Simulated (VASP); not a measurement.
# ScZn (Fm-3m) in VASP: further runs

Runs on ScZn. Level: PBE. Tasks: relaxation of cell and atoms, single point.

All numbers are computed with VASP 6.6.1; they aren't measurements. Logs are shortened: lines on timing, memory, paths and dates and some standing lists are left out, and cuts for length are marked.

### 1 The cell of the first run

It takes space group Fm-3m (No. 225, cubic). Conventional cell: a = 5.545 Å, b = 5.545 Å, c = 5.545 Å, α = 90.00°, β = 90.00°, γ = 90.00°. Within 3.7 Å of Sc (site symmetry m-3m) lie 6 Zn at 2.77 Å. Within 3.7 Å of Zn (site symmetry m-3m) lie 6 Sc at 2.77 Å.

The cell was generated, and may not be a known phase.

### 2 Relaxation of cell and atoms, PBE

File INCAR:

```
SYSTEM = ScZn
PREC = Accurate
ENCUT = 500
EDIFF = 1E-7
ISMEAR = 0
SIGMA = 0.1
LREAL = .False.
LASPH = .True.
NELM = 120
ALGO = Normal
ISIF = 3
LWAVE = .False.
LCHARG = .False.
GGA = PE
IBRION = 2
NSW = 100
EDIFFG = -0.01
GGA_COMPAT = .False.
NELMIN = 4
```

File KPOINTS:

```
Automatic mesh
0
Gamma
  18 18 18
  0 0 0
```

File POSCAR:

```
ScZn
1.0
    0.0000000000      2.7725821285      2.7725821285
    2.7725821285      0.0000000000      2.7725821285
    2.7725821285      2.7725821285      0.0000000000
Sc Zn
1 1
Direct
    0.0000000000      0.0000000000      0.0000000000
    0.5000000000      0.5000000000      0.5000000000
```

Potentials or basis: VASP PAW PBE potentials, release 64 (Sc_sv, Zn).

The run is started by

```sh
$ cat potpaw_PBE.64/Sc_sv/POTCAR potpaw_PBE.64/Zn/POTCAR > POTCAR
$ mpirun -np 1 vasp_std > vasp.out
```

OUTCAR:

```text
SYSTEM = ScZn
   PREC = Accurate
   ENCUT = 500
   EDIFF = 1E-7
   ISMEAR = 0
   LREAL = .False.
   LASPH = .True.
   NELM = 120
   ISIF = 3
   GGA = PE
   IBRION = 2
   NSW = 100
   EDIFFG = -0.01
   NELMIN = 4

 ion  position               nearest neighbor table
   1  0.000  0.000  0.000-   2 2.77   2 2.77   2 2.77   2 2.77   2 2.77   2 2.77
   2  0.500  0.500  0.500-   1 2.77   1 2.77   1 2.77   1 2.77   1 2.77   1 2.77

  LATTYP: Found a face centered cubic cell.
 ALAT       =     5.5451642570

  Lattice vectors:

 A1 = (   0.0000000000,   2.7725821285,   2.7725821285)
 A2 = (   2.7725821285,   0.0000000000,   2.7725821285)
 A3 = (   2.7725821285,   2.7725821285,   0.0000000000)

Analysis of symmetry for initial positions (statically):
=====================================================================
 Subroutine PRICEL returns:
 Original cell was already a primitive cell.

 Routine SETGRP: Setting up the symmetry group for a
 face centered cubic supercell.

 Subroutine GETGRP returns: Found 48 space group operations
 (whereof 48 operations were pure point group operations)
 out of a pool of 48 trial point group operations.

The static configuration has the point symmetry O_h .

Analysis of symmetry for dynamics (positions and initial velocities):
=====================================================================
 Subroutine PRICEL returns:
 Original cell was already a primitive cell.

 Routine SETGRP: Setting up the symmetry group for a
 face centered cubic supercell.

 Subroutine GETGRP returns: Found 48 space group operations
 (whereof 48 operations were pure point group operations)
 out of a pool of 48 trial point group operations.

The dynamic configuration has the point symmetry O_h .

 Subroutine INISYM returns: Found 48 space group operations
 (whereof 48 operations are pure point group operations),
 and found     1 'primitive' translations

----------------------------------------------------------------------------------------

                                     Primitive cell

  volume of cell :      42.6269

  direct lattice vectors                    reciprocal lattice vectors
     0.000000000  2.772582128  2.772582128    -0.180337309  0.180337309  0.180337309
     2.772582128  0.000000000  2.772582128     0.180337309 -0.180337309  0.180337309
     2.772582128  2.772582128  0.000000000     0.180337309  0.180337309 -0.180337309

  length of vectors
     3.921023249  3.921023249  3.921023249     0.312353382  0.312353382  0.312353382

  position of ions in fractional coordinates (direct lattice)
     0.000000000  0.000000000  0.000000000
     0.500000000  0.500000000  0.500000000

  ion indices of the primitive-cell ions
   primitive index   ion index
                 1           1
                 2           2

----------------------------------------------------------------------------------------

 KPOINTS: Automatic mesh

Automatic generation of k-mesh.
 Grid dimensions read from file:
 generate k-points for:   18   18   18

 Generating k-lattice:

  Cartesian coordinates                     Fractional coordinates (reciprocal lattice)
    -0.010018739  0.010018739  0.010018739     0.055555556  0.000000000  0.000000000
     0.010018739 -0.010018739  0.010018739     0.000000000  0.055555556  0.000000000
     0.010018739  0.010018739 -0.010018739     0.000000000  0.000000000  0.055555556

  Length of vectors
     0.017352966  0.017352966  0.017352966

  Shift w.r.t. Gamma in fractional coordinates (k-lattice)
     0.000000000  0.000000000  0.000000000
[... 61 lines left out ...]
   PSTRESS=    0.0 pullay stress
   NELECT =      23.0000    total number of electrons
   NUPDOWN=      -1.0000    fix difference up-down
   EMIN   =  10.00;   EMAX   =-10.00  energy-range for DOS
   EFERMI =   0.00;   METHOD = LEGACY
   ISMEAR =     0;   SIGMA  =   0.10  broadening in eV -4-tet -1-fermi 0-gaus
   EFERMI_NEDOS =   21; number of points for ismear=-14 and -15
   IALGO  =     38    algorithm
   IMIX   =      4    mixing-type and parameters
     AMIX     =   0.40;   BMIX     =  1.00
     AMIX_MAG =   1.60;   BMIX_MAG =  1.00
  volume/ion in A,a.u.               =      21.31       143.83
  Fermi-wavevector in a.u.,A,eV,Ry     =   1.332774  2.518577 24.167828  1.776285
  Thomas-Fermi vector in A             =   2.461683
   LORBIT       =      0    0 simple, 1 ext, 2 COOP (PROOUT), +10 PAW based schemes
   GGA     = PE    functional components
   LHFCALC =     F    Hartree Fock is set to
   AEXX    =    0.0000 exact exchange contribution
   IVDW    =     0    specifies the selected vdW correction
   LEPSILON=     F    determine dielectric tensor
   LRPA    =     F    only Hartree local field effects (RPA)
 conjugate gradient relaxation of ions
 non-spin polarized calculation
 Gauss-broadening in eV      SIGMA  =   0.10
  energy-cutoff  :      500.00
  volume of cell :       42.63
 maximum number of plane-waves:      1106
 NGX is ok and might be reduce to    30
   NGX = 15   NGY = 15   NGZ = 15

--------------------------------------- Ionic step        1  -------------------------------------------

 number of electron      22.9999991 magnetization

 Free energy of the ion-electron system (eV)
  ---------------------------------------------------
  ext. energy  EPLUGINS =         0.00000000
  ---------------------------------------------------
  free energy    TOTEN  =        -7.37750112 eV

  energy without entropy =       -7.36718597  energy(sigma->0) =       -7.37234354

------------------------ aborting loop because EDIFF is reached ----------------------------------------

  FORCE on cell =-STRESS in cart. coord.  units (eV):
  Direction    XX          YY          ZZ          XY          YZ          ZX
  --------------------------------------------------------------------------------------
  -------------------------------------------------------------------------------------
  Total        0.0810013      0.0810013      0.0810013     -0.0000000     -0.0000000      0.0000000
  in kB        3.0445253      3.0445253      3.0445253     -0.0000000     -0.0000000      0.0000000
  external PRESSURE =       3.0445253 kB  Pullay stress =       0.0000000 kB

 VOLUME and BASIS-vectors are now :
 -----------------------------------------------------------------------------
  energy-cutoff  :      500.00
  volume of cell :       42.63
      direct lattice vectors                 reciprocal lattice vectors
     0.000000000  2.772582128  2.772582128    -0.180337309  0.180337309  0.180337309
     2.772582128  0.000000000  2.772582128     0.180337309 -0.180337309  0.180337309
     2.772582128  2.772582128  0.000000000     0.180337309  0.180337309 -0.180337309

 POSITION                                       TOTAL-FORCE (eV/Angst)
 -----------------------------------------------------------------------------------
      0.00000      0.00000      0.00000        -0.000000      0.000000     -0.000000
      2.77258      2.77258      2.77258         0.000000     -0.000000      0.000000
 -----------------------------------------------------------------------------------
    total drift:                                0.000000      0.000000      0.000000

  FREE ENERGIE OF THE ION-ELECTRON SYSTEM (eV)
  ---------------------------------------------------
  free  energy   TOTEN  =        -7.3775011186 eV

  energy  without entropy=       -7.3671859677  energy(sigma->0) =       -7.37234354

--------------------------------------- Ionic step        2  -------------------------------------------

 number of electron      22.9999990 magnetization

 Free energy of the ion-electron system (eV)
  ---------------------------------------------------
  ext. energy  EPLUGINS =         0.00000000
  ---------------------------------------------------
  free energy    TOTEN  =        -7.37769722 eV

  energy without entropy =       -7.36731986  energy(sigma->0) =       -7.37250854

 E-fermi :   2.8055     XC(G=0): -10.1500

 val. band max:        2.8024698780   @ k =  -0.1667   0.1667   0.0556
 cond. band min:       2.8070008832   @ k =   0.2778   0.1111   0.0000
 fundamental gap:      0.0045310051
 Fermi energy:         2.8055410473

 k-point     1 :       0.0000    0.0000    0.0000
  band No.  band energies     occupation
      1     -47.0799      2.00000
      2     -25.6717      2.00000
      3     -25.6717      2.00000
      4     -25.6717      2.00000
      5      -4.4653      2.00000
      6      -4.4653      2.00000
      7      -4.3780      2.00000
      8      -4.3780      2.00000
      9      -4.3780      2.00000
     10      -4.2029      2.00000
     11       4.0822      0.00000
     12       4.0822      0.00000
     13       4.0822      0.00000
     14       4.7149      0.00000
[... 401 lines left out ...]
      2     -25.7029      2.00000
      3     -25.6786      2.00000
      4     -25.6763      2.00000
      5      -4.4272      2.00000
      6      -4.4108      2.00000
      7      -4.3802      2.00000
      8      -4.3324      2.00000
      9      -4.3239      2.00000
     10      -3.2491      2.00000
     11       2.8554      0.48083
     12       3.5723      0.00000
     13       3.6128      0.00000
     14       4.4996      0.00000
     15       4.7508      0.00000

 [... further k-points ...]

------------------------ aborting loop because EDIFF is reached ----------------------------------------

  FORCE on cell =-STRESS in cart. coord.  units (eV):
  Direction    XX          YY          ZZ          XY          YZ          ZX
  --------------------------------------------------------------------------------------
  -------------------------------------------------------------------------------------
  Total       -0.0132883     -0.0132883     -0.0132883      0.0000000      0.0000000     -0.0000000
  in kB       -0.4965407     -0.4965407     -0.4965407      0.0000000      0.0000000     -0.0000000
  external PRESSURE =      -0.4965407 kB  Pullay stress =       0.0000000 kB

 VOLUME and BASIS-vectors are now :
 -----------------------------------------------------------------------------
  energy-cutoff  :      500.00
  volume of cell :       42.88
      direct lattice vectors                 reciprocal lattice vectors
     0.000000000  2.777999366  2.777999366    -0.179985642  0.179985642  0.179985642
     2.777999366 -0.000000000  2.777999366     0.179985642 -0.179985642  0.179985642
     2.777999366  2.777999366  0.000000000     0.179985642  0.179985642 -0.179985642

 POSITION                                       TOTAL-FORCE (eV/Angst)
 -----------------------------------------------------------------------------------
      2.77800     -0.00000      2.77800         0.000000      0.000000      0.000000
      2.77800      2.77800      2.77800        -0.000000     -0.000000     -0.000000
 -----------------------------------------------------------------------------------
    total drift:                                0.000000      0.000000      0.000000

  FREE ENERGIE OF THE ION-ELECTRON SYSTEM (eV)
  ---------------------------------------------------
  free  energy   TOTEN  =        -7.3776972213 eV

  energy  without entropy=       -7.3673198615  energy(sigma->0) =       -7.37250854

 reached required accuracy - stopping structural energy minimisation
```

It took 3.5 min on 1 thread of Intel Xeon 8481C, shared host; peak memory 0.28 GiB.

What came out:

```
Free energy                           : -7.3777 eV
Relaxed volume                        : 21.44 Å³/atom
Relaxed cell                          : a = 3.929 Å, b = 3.929 Å, c = 3.929 Å, α = 60.00°, β = 60.00°, γ = 60.00°
Space group after relaxing (to 0.1 Å) : Fm-3m (No. 225)
Energy gained by relaxing             : 0.1 meV/atom
Ionic steps                           : 2
Pressure after relaxing               : 0.0 GPa
Band gap on the k mesh                : zero (an odd number of electrons rules out a gap without spin polarisation)
```

Step by step:
| step | energy change (eV) | largest force (eV/Å) | pressure (GPa) | volume (Å³) |
| --- | --- | --- | --- | --- |
| 1 | 0.0000 | 0.0000 | 0.30 | 42.63 |
| 2 | -0.0002 | 0.0000 | -0.05 | 42.88 |

Final structure:
```xyz
2
Lattice="0.0000 2.7780 2.7780 2.7780 0.0000 2.7780 2.7780 2.7780 0.0000" Properties=species:S:1:pos:R:3 pbc="T T T"
Sc    2.7780    0.0000    2.7780
Zn    2.7780    2.7780    2.7780
```

Levels at points of the mesh, in eV from the Fermi level:
```
           k point  band 10  band 11  band 12  band 13  band 14  band 15
(0.00, 0.00, 0.00)    -7.01     1.28     1.28     1.28     1.91     1.91
(0.50, 0.00, 0.00)    -3.75    -2.88     0.12     0.12     2.30     2.30
(0.50, 0.50, 0.00)    -3.96    -1.38     0.11     2.36     2.59     2.59
```

[end of part 1 of 2]

The gap in the log of VASP goes by the Fermi energy; the results here count the filled bands.